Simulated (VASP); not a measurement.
A convergence study with VASP on V (bcc): one setting is varied, all else stays as given below, so the limit is that of these other settings.

```yaml
crystal:
  lattice:
    - [-1.51500, 1.51500, 1.51500]
    - [1.51500, -1.51500, 1.51500]
    - [1.51500, 1.51500, -1.51500]
  atoms:
    - { symbol: V, position: [0.00000, 0.00000, 0.00000] }
```

These are LDA (Ceperley-Alder, Perdew-Zunger), VASP's LDA PAW potentials (set 64) (plane waves; VASP) values and carry that method's errors. The tightest run used: 550 eV cut-off, 27×27×27 Γ-centred mesh, tetrahedra with Blöchl corrections, potentials V_sv.

Q: The settings run are 4×4×4 mesh; 5×5×5 mesh; 6×6×6 mesh; 7×7×7 mesh; 8×8×8 mesh; 9×9×9 mesh; 10×10×10 mesh; 11×11×11 mesh; 12×12×12 mesh; 13×13×13 mesh; 14×14×14 mesh; 15×15×15 mesh; 16×16×16 mesh; 17×17×17 mesh; 18×18×18 mesh; 19×19×19 mesh; 20×20×20 mesh; 21×21×21 mesh; 22×22×22 mesh; 23×23×23 mesh; 24×24×24 mesh; 25×25×25 mesh; 26×26×26 mesh; 27×27×27 mesh. From which on does the energy per atom stay within 0.002 eV/atom of the tightest run?

A: From 12×12×12 mesh on: it is off by 0.0019 there and by no more than 0.002 in any finer run, while 11×11×11 mesh is off by 0.0036.
| setting | E (eV/atom) | pressure (GPa) | irreducible k-points | difference judged (eV/atom) |
|---|---|---|---|---|
| 4×4×4 mesh | -9.9859 | -19.62 | 8 | 0.1172 |
| 5×5×5 mesh | -9.8522 | -17.57 | 10 | 0.0165 |
| 6×6×6 mesh | -9.8968 | -17.64 | 16 | 0.0281 |
| 7×7×7 mesh | -9.8952 | -18.05 | 20 | 0.0265 |
| 8×8×8 mesh | -9.8818 | -18.18 | 29 | 0.0131 |
| 9×9×9 mesh | -9.8727 | -17.74 | 35 | 0.0040 |
| 10×10×10 mesh | -9.8741 | -17.54 | 47 | 0.0054 |
| 11×11×11 mesh | -9.8723 | -17.65 | 56 | 0.0036 |
| 12×12×12 mesh | -9.8706 | -17.69 | 72 | 0.0019 |
| 13×13×13 mesh | -9.8702 | -17.60 | 84 | 0.0015 |
| 14×14×14 mesh | -9.8704 | -17.64 | 104 | 0.0017 |
| 15×15×15 mesh | -9.8694 | -17.65 | 120 | 0.0007 |
| 16×16×16 mesh | -9.8689 | -17.62 | 145 | 0.0002 |
| 17×17×17 mesh | -9.8689 | -17.60 | 165 | 0.0002 |
| 18×18×18 mesh | -9.8690 | -17.63 | 195 | 0.0003 |
| 19×19×19 mesh | -9.8688 | -17.64 | 220 | 0.0001 |
| 20×20×20 mesh | -9.8687 | -17.63 | 256 | 0.0000 |
| 21×21×21 mesh | -9.8686 | -17.62 | 286 | 0.0001 |
| 22×22×22 mesh | -9.8687 | -17.63 | 328 | 0.0000 |
| 23×23×23 mesh | -9.8687 | -17.63 | 364 | 0.0000 |
| 24×24×24 mesh | -9.8687 | -17.64 | 413 | 0.0000 |
| 25×25×25 mesh | -9.8686 | -17.63 | 455 | 0.0001 |
| 26×26×26 mesh | -9.8687 | -17.63 | 511 | 0.0000 |
| 27×27×27 mesh | -9.8687 | -17.63 | 560 | 0.0000 |

The compound is V in the bcc structure. The cell was not relaxed at this level. The run is not spin-polarised, so no magnetic state was tried.
